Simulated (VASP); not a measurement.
These are PBEsol GGA, VASP's PBE PAW potentials (set 64) (plane waves; VASP) values and carry that method's errors.

Gaps are without spin-orbit coupling.

Q: Order these relaxed crystals by band gap, smallest first: GaN, P6_3mc (186); MgO, P6_3mc (186); Ge3PbSe4, Pm (6); MoTe2, P6_3/mmc (194).

A: Ge3PbSe4, Pm (6) (0.48 eV), MoTe2, P6_3/mmc (194) (0.72 eV), GaN, P6_3mc (186) (1.91 eV), MgO, P6_3mc (186) (3.34 eV)
